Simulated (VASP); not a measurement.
Here is the system:

```yaml
crystal:
  lattice:
    - [3.88220, 0.00000, 0.00000]
    - [0.00000, 3.88220, 0.00000]
    - [0.00000, 0.00000, 3.88220]
  atoms:
    - { symbol: Nb, position: [0.00000, 0.00000, 0.00000] }
    - { symbol: Ir, position: [0.50000, 0.50000, 0.00000] }
    - { symbol: Ir, position: [0.00000, 0.50000, 0.50000] }
    - { symbol: Ir, position: [0.50000, 0.00000, 0.50000] }
```

These are PBEsol GGA, VASP's PBE PAW potentials (set 64) (plane waves; VASP) values and carry that method's errors. Settings: 480 eV cut-off, 8×8×8 Γ-centred mesh, first-order Methfessel-Paxton smearing of 0.10 eV, potentials Nb_sv Ir.

Stress in GPa, positive for a compressed cell; the cube axes lie along x, y and z, and the ions stay on their sites.

```json
[
 {"strain": "none", "σxx": "0.06", "σyy": "0.06", "σzz": "0.06"},
 {"strain": "εxx = +2.0 %, εyy = +2.0 %, εzz = +2.0 %", "σxx": "-17.88", "σyy": "-17.88", "σzz": "-17.88"},
 {"strain": "εyy = +1.0 %", "σxx": "-2.20", "σyy": "-5.53", "σzz": "-2.20"},
 {"strain": "εzz = +1.0 %", "σxx": "-2.20", "σyy": "-2.20", "σzz": "-5.53"}
]
```

Question: Fit C11 and C12 to these rows, and predict the stress for εxx = -3.0 %, εyy = -3.0 %, εzz = -3.0 %.

Answer: Least squares on Δσ_i = −C11 ε_i − C12 (ε_j + ε_k) over all components shown gives C11 = 523 GPa and C12 = 190 GPa, and so σxx, σyy, σzz = 27.15, 27.15, 27.15 GPa. The run gave 39.73, 39.73, 39.73 GPa; the difference holds the non-linear terms and numerical noise. The fitted constants are effective ones for these stretched cells, not the small-strain elastic constants: the 2 % expansion pulls both down, and the 1 % rows alone give higher values.

Left out are shears, moved atoms, failed runs and, from the fit, strains over 2.5 %.

The structure comes from a computed database's NbIr3 entry (Pm-3m); how it stands against other phases isn't given here.
